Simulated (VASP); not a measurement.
Level of theory: PBE GGA, VASP's PBE PAW potentials (set 64) (plane waves; VASP 6.6.1).

A VASP calculation is set up with these files.

**POSCAR**
```
Sn
1.0
  0.0000000000   3.2849850000   3.2849850000
  3.2849850000   0.0000000000   3.2849850000
  3.2849850000   3.2849850000   0.0000000000
Sn
2
direct
  0.0053630000  -0.0038600000   0.0017690000
  0.2446370000   0.2538600000   0.2482310000
```

### KPOINTS
```
Automatic mesh
0
Gamma
7 7 7
0 0 0
```

**INCAR**
```
! general
SYSTEM =Sn
PREC   =Accurate
ENCUT  =300   ! plane-wave cut-off (eV)
LREAL  =.False.   ! projection in real space or not
LASPH  =.True.   ! aspherical one-centre terms

! electronic loop
EDIFF  =1E-6
NELM   =100   ! most electronic steps
ALGO   =Normal   ! blocked Davidson
LMAXMIX=4

! smearing
ISMEAR =1
SIGMA  =0.1

! functional
GGA    =PE   ! PBE

! ions
IBRION =2   ! conjugate gradients
NSW    =50   ! most ionic steps
ISIF   =3
EDIFFG =-0.01   ! ionic stop

! output
LWAVE  =.False.
LCHARG =.False.
```

POTCAR, in this order: Sn_d (PBE.64 set). Program: vasp_std.

What VASP printed:

OSZICAR:
```
...
DAV:   6    -0.767091073984E+01   -0.19891E-06   -0.18625E-05  7786   0.535E-02    0.438E-03
DAV:   7    -0.767091160748E+01   -0.86764E-06   -0.13204E-06  3786   0.183E-02
   3 F= -.76709116E+01 E0= -.76709883E+01  d E =-.155159E-01
       N       E                     dE             d eps       ncg     rms          rms(c)
DAV:   1    -0.767101117908E+01   -0.10044E-03   -0.31556E-03  6792   0.829E-01    0.578E-02
DAV:   2    -0.767093308403E+01    0.78095E-04   -0.24986E-04  6756   0.252E-01    0.267E-02
DAV:   3    -0.767090937922E+01    0.23705E-04   -0.80786E-05  8106   0.138E-01    0.544E-03
DAV:   4    -0.767090654561E+01    0.28336E-05   -0.73187E-06  6264   0.329E-02    0.252E-03
DAV:   5    -0.767090608390E+01    0.46171E-06   -0.28197E-07  3096   0.582E-03
   4 F= -.76709061E+01 E0= -.76709845E+01  d E =-.155104E-01
       N       E                     dE             d eps       ncg     rms          rms(c)
DAV:   1    -0.767446765617E+01   -0.35611E-02   -0.93611E-02  6822   0.383E+00    0.303E-01
DAV:   2    -0.767214153549E+01    0.23261E-02   -0.68223E-03  7510   0.138E+00    0.161E-01
DAV:   3    -0.767121222610E+01    0.92931E-03   -0.29309E-03  8086   0.853E-01    0.332E-02
DAV:   4    -0.767120975102E+01    0.24751E-05   -0.51557E-04  6478   0.277E-01    0.138E-02
DAV:   5    -0.767120663382E+01    0.31172E-05   -0.18956E-05  9108   0.478E-02    0.805E-03
DAV:   6    -0.767120668538E+01   -0.51561E-07   -0.22003E-06  4298   0.176E-02
   5 F= -.76712067E+01 E0= -.76712669E+01  d E =-.300601E-03
       N       E                     dE             d eps       ncg     rms          rms(c)
DAV:   1    -0.767205347214E+01   -0.84684E-03   -0.22921E-02  6860   0.189E+00    0.150E-01
DAV:   2    -0.767148463705E+01    0.56884E-03   -0.16632E-03  7514   0.684E-01    0.799E-02
DAV:   3    -0.767125620398E+01    0.22843E-03   -0.72444E-04  8084   0.428E-01    0.165E-02
DAV:   4    -0.767125359342E+01    0.26106E-05   -0.12912E-04  6480   0.139E-01    0.687E-03
DAV:   5    -0.767125231731E+01    0.12761E-05   -0.40960E-06  5970   0.241E-02    0.358E-03
DAV:   6    -0.767125231999E+01   -0.26780E-08   -0.95826E-07  3110   0.120E-02
   6 F= -.76712523E+01 E0= -.76713014E+01  d E =-.346236E-03
       N       E                     dE             d eps       ncg     rms          rms(c)
DAV:   1    -0.767396854233E+01   -0.27162E-02   -0.11044E-01  8344   0.366E+00    0.262E-01
DAV:   2    -0.767213368867E+01    0.18349E-02   -0.44281E-03  7010   0.108E+00    0.136E-01
DAV:   3    -0.767150846552E+01    0.62522E-03   -0.21529E-03  8080   0.713E-01    0.277E-02
DAV:   4    -0.767151779499E+01   -0.93295E-05   -0.35499E-04  6384   0.240E-01    0.109E-02
DAV:   5    -0.767151775790E+01    0.37087E-07   -0.14368E-05  8930   0.448E-02    0.646E-03
DAV:   6    -0.767151809335E+01   -0.33544E-06   -0.14866E-06  3984   0.157E-02
   7 F= -.76715181E+01 E0= -.76715702E+01  d E =-.265773E-03
       N       E                     dE             d eps       ncg     rms          rms(c)
DAV:   1    -0.767370720953E+01   -0.21895E-02   -0.92405E-02  8332   0.336E+00    0.240E-01
DAV:   2    -0.767216696495E+01    0.15402E-02   -0.37073E-03  7010   0.989E-01    0.125E-01
DAV:   3    -0.767164201886E+01    0.52495E-03   -0.18067E-03  8082   0.654E-01    0.253E-02
DAV:   4    -0.767165065523E+01   -0.86364E-05   -0.29850E-04  6386   0.220E-01    0.998E-03
DAV:   5    -0.767165070657E+01   -0.51341E-07   -0.11983E-05  8712   0.410E-02    0.587E-03
DAV:   6    -0.767165101441E+01   -0.30784E-06   -0.13054E-06  3660   0.147E-02
   8 F= -.76716510E+01 E0= -.76717168E+01  d E =-.398694E-03
       N       E                     dE             d eps       ncg     rms          rms(c)
DAV:   1    -0.767988306977E+01   -0.82324E-02   -0.36888E-01  8326   0.668E+00    0.481E-01
DAV:   2    -0.767369573875E+01    0.61873E-02   -0.14941E-02  6990   0.197E+00    0.251E-01
DAV:   3    -0.767157003602E+01    0.21257E-02   -0.73084E-03  8086   0.131E+00    0.508E-02
DAV:   4    -0.767158784877E+01   -0.17813E-04   -0.11915E-03  6392   0.441E-01    0.200E-02
DAV:   5    -0.767158677073E+01    0.10780E-05   -0.48329E-05  9040   0.819E-02    0.118E-02
DAV:   6    -0.767158766531E+01   -0.89457E-06   -0.55335E-06  6384   0.292E-02
   9 F= -.76715877E+01 E0= -.76716884E+01  d E =-.335345E-03
       N       E                     dE             d eps       ncg     rms          rms(c)
DAV:   1    -0.767571430949E+01   -0.41275E-02   -0.18084E-01  8346   0.478E+00    0.335E-01
DAV:   2    -0.767272726617E+01    0.29870E-02   -0.72417E-03  7136   0.139E+00    0.174E-01
DAV:   3    -0.767169240237E+01    0.10349E-02   -0.35107E-03  8082   0.911E-01    0.351E-02
DAV:   4    -0.767168294517E+01    0.94572E-05   -0.58429E-04  6390   0.308E-01    0.138E-02
DAV:   5    -0.767168071302E+01    0.22322E-05   -0.23060E-05  8924   0.560E-02    0.834E-03
DAV:   6    -0.767168052889E+01    0.18412E-06   -0.24814E-06  5052   0.192E-02
  10 F= -.76716805E+01 E0= -.76717578E+01  d E =-.428209E-03
       N       E                     dE             d eps       ncg     rms          rms(c)
DAV:   1    -0.767246344519E+01   -0.78273E-03   -0.14275E-01  8040   0.316E+00    0.156E-01
DAV:   2    -0.767199988124E+01    0.46356E-03   -0.30318E-03  7448   0.752E-01    0.799E-02
DAV:   3    -0.767179929023E+01    0.20059E-03   -0.80394E-04  8082   0.413E-01    0.175E-02
DAV:   4    -0.767179542686E+01    0.38634E-05   -0.11348E-04  6256   0.136E-01    0.853E-03
DAV:   5    -0.767179348940E+01    0.19375E-05   -0.33858E-06  5828   0.214E-02    0.468E-03
DAV:   6    -0.767179334541E+01    0.14399E-06   -0.11054E-06  3120   0.130E-02
  11 F= -.76717933E+01 E0= -.76718758E+01  d E =-.112817E-03
       N       E                     dE             d eps       ncg     rms          rms(c)
DAV:   1    -0.767179392208E+01   -0.43268E-06   -0.25826E-04  7882   0.132E-01    0.704E-03
DAV:   2    -0.767179290310E+01    0.10190E-05   -0.60482E-06  6462   0.330E-02    0.353E-03
DAV:   3    -0.767179256222E+01    0.34088E-06   -0.12589E-06  3162   0.179E-02
  12 F= -.76717926E+01 E0= -.76718752E+01  d E =-.112033E-03
       N       E                     dE             d eps       ncg     rms          rms(c)
DAV:   1    -0.767179343305E+01   -0.52994E-06   -0.73684E-05  7474   0.700E-02    0.375E-03
DAV:   2    -0.767179334035E+01    0.92692E-07   -0.16507E-06  3350   0.190E-02
  13 F= -.76717933E+01 E0= -.76718758E+01  d E =-.112811E-03
       N       E                     dE             d eps       ncg     rms          rms(c)
DAV:   1    -0.767467926095E+01   -0.28858E-02   -0.82570E-02  6768   0.394E+00    0.292E-01
DAV:   2    -0.767253868983E+01    0.21406E-02   -0.62750E-03  7392   0.128E+00    0.146E-01
DAV:   3    -0.767181567012E+01    0.72302E-03   -0.24161E-03  8134   0.767E-01    0.309E-02
DAV:   4    -0.767179691623E+01    0.18754E-04   -0.32828E-04  6470   0.219E-01    0.124E-02
DAV:   5    -0.767179395250E+01    0.29637E-05   -0.13201E-05  7686   0.374E-02    0.748E-03
DAV:   6    -0.767179376118E+01    0.19132E-06   -0.20435E-06  3786   0.186E-02
  14 F= -.76717938E+01 E0= -.76718584E+01  d E =-.420830E-06
       N       E                     dE             d eps       ncg     rms          rms(c)
DAV:   1    -0.767260245026E+01   -0.80850E-03   -0.22528E-02  6790   0.204E+00    0.153E-01
DAV:   2    -0.767200715219E+01    0.59530E-03   -0.17181E-03  7140   0.674E-01    0.765E-02
DAV:   3    -0.767181149149E+01    0.19566E-03   -0.66644E-04  8130   0.404E-01    0.162E-02
DAV:   4    -0.767181402001E+01   -0.25285E-05   -0.90833E-05  6490   0.115E-01    0.649E-03
DAV:   5    -0.767181450458E+01   -0.48458E-06   -0.34033E-06  5720   0.200E-02
  15 F= -.76718145E+01 E0= -.76718888E+01  d E =-.211642E-04
```

**OUTCAR**
```
------------------------ aborting loop because EDIFF is reached ----------------------------------------
  FORCE on cell =-STRESS in cart. coord.  units (eV):
  Direction    XX          YY          ZZ          XY          YZ          ZX
  --------------------------------------------------------------------------------------
  Total       -0.0099915     -0.0175007     -0.0097174     -0.0049180      0.0038946     -0.0071185
  in kB       -0.2190753     -0.3837211     -0.2130642     -0.1078334      0.0853929     -0.1560817
  external PRESSURE =      -0.2719535 kB  Pullay stress =       0.0000000 kB
  volume of cell :       73.07
      direct lattice vectors                 reciprocal lattice vectors
     0.002770137  3.318798970  3.316366096    -0.150842896  0.150733320  0.150816965
     3.318574323  0.000649843  3.318495434     0.150742922 -0.150639781  0.150624376
     3.319148977  3.321491665  0.000070137     0.150691117  0.150487900 -0.150724168
 POSITION                                       TOTAL-FORCE (eV/Angst)
 -----------------------------------------------------------------------------------
      3.31874      3.32169      0.00082         0.000659      0.000783     -0.002053
      1.66053      1.66004      1.65798        -0.000659     -0.000783      0.002053
 -----------------------------------------------------------------------------------
    total drift:                                0.000000      0.000000     -0.000000
  FREE ENERGIE OF THE ION-ELECTRON SYSTEM (eV)
  ---------------------------------------------------
  free  energy   TOTEN  =        -7.6718145046 eV

  energy  without entropy=       -7.6720374339  energy(sigma->0) =       -7.67188881

 reached required accuracy - stopping structural energy minimisation
```
(Selected blocks of OUTCAR.)

**CONTCAR**
```
Sn
   1.00000000000000
     0.0027701371442470    3.3187989699253082    3.3163660956164982
     3.3185743231853757    0.0006498430052425    3.3184954343446669
     3.3191489768939517    3.3214916652976294    0.0000701373180715
  Sn
     2
Direct
     0.0002046562825796    0.0000216212996099    0.9998552989061118
     0.2497953437174204    0.2499783787003902    0.2501447010938881
```

At this cut-off the stress carries a Pulay error, which pulls relaxed volumes low. Energy and stress use the plane-wave basis of the starting cell.

The structure comes from a computed database's Sn entry; how it stands against other phases isn't given here. In the starting cell atoms are displaced from their ideal sites. This run relaxes it. Symmetry was kept, so distortions that lower it aren't found. The run is one of a series of settings (EDIFFG = -0.01, IBRION = 2, ISIF = 3, NSW = 50 against the base run), some of them coarse on purpose.
